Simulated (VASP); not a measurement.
ScIn3N2:

```
CELL_PARAMETERS angstrom
5.59040 0.00000 0.00000
-2.79520 4.84143 0.00000
0.00000 0.00000 4.76154
ATOMIC_POSITIONS crystal
Sc 0.00000 0.00000 0.50000
In 0.00000 0.50000 0.00000
In 0.50000 0.00000 0.00000
In 0.50000 0.50000 0.00000
N 0.33333 0.66667 0.68368
N 0.66667 0.33333 0.31632
```

The cell was built by a generator and needn't be a form met in nature.

* Program: VASP 6.6.1
* Task: relaxation of cell and atoms
* Functional: PBE
* Potentials or basis: VASP PAW PBE potentials, release 64 (Sc_sv, In_d, N)
* Cutoff: 520 eV
* k mesh: 3 × 3 × 3
* Occupations: gaussian, width 0.15 eV
* Spin: no spin polarisation

At the start: pressure 1.7 GPa; volume 21.48 Å³/atom.

Problem. Where does the relaxation end?

Solution. Over 20 steps the energy falls by 514.7 meV/atom and the volume is 17.66 Å³/atom (-17.8 %); space group P6/mmm (No. 191, to 0.05 Å).

Step by step:
```
step  energy change (eV)  largest force (eV/Å)  pressure (GPa)  volume (Å³)
   1              0.0000                1.0149            1.68       128.87
   2             -0.6849                0.4634           -2.93       132.79
   3             -1.1392                0.0989           -6.23       136.10
   4             -1.4644                0.3565          -10.05       140.51
   5             -1.3954                0.1685           -8.43       138.94
   6             -1.7840                0.0413           -7.62       134.01
   7             -2.3765                0.4379           -3.09       118.13
   8             -2.3811                0.4187           -4.25       121.14
   9             -2.3878                0.4325           -3.93       120.11
  10             -2.4862                0.6952           -1.95       117.01
  11             -2.5330                1.0152            0.37       113.70
  12             -2.5345                1.0819            1.12       113.02
  13             -2.6052                1.0254            0.54       112.49
  14             -2.7830                0.8245           -0.51       110.82
  15             -2.9376                0.4160           -0.77       107.13
  16             -3.0359                0.0966            1.60       104.17
  17             -3.0394                0.0378            2.00       103.70
  18             -3.0766                0.0912           -1.64       108.00
  19             -3.0810                0.0553           -0.62       106.92
  20             -3.0882                0.0630            0.00       105.96
```

Final structure:
```
Sc In N
1.0
     5.95444    0.00000    0.00000
    -2.97722    5.15669    0.00000
     0.00000    0.00000    3.45089
Sc In N
1 3 2
Direct
  0.00000 0.00000 0.50000
  0.00000 0.50000 0.00000
  0.50000 0.00000 0.00000
  0.50000 0.50000 0.00000
  0.33333 0.66667 0.49551
  0.66667 0.33333 0.50449
```

Caveat: the k mesh is coarse (spacing up to 0.44 Å⁻¹), so the values aren't converged; the volume moved by over 15 % at a fixed basis, so the end points are rough; the relaxation stopped at a loose force limit of 0.08 eV/Å, so its end isn't a converged minimum.

Timing: the PBE cell relaxation behind this (6 atoms in its input) took 5 min of wall time on one MPI rank of Intel Xeon Platinum 8488C (Sapphire Rapids). The command was `mpirun -np 1 vasp_std > vasp.out`. The host was shared with other jobs.
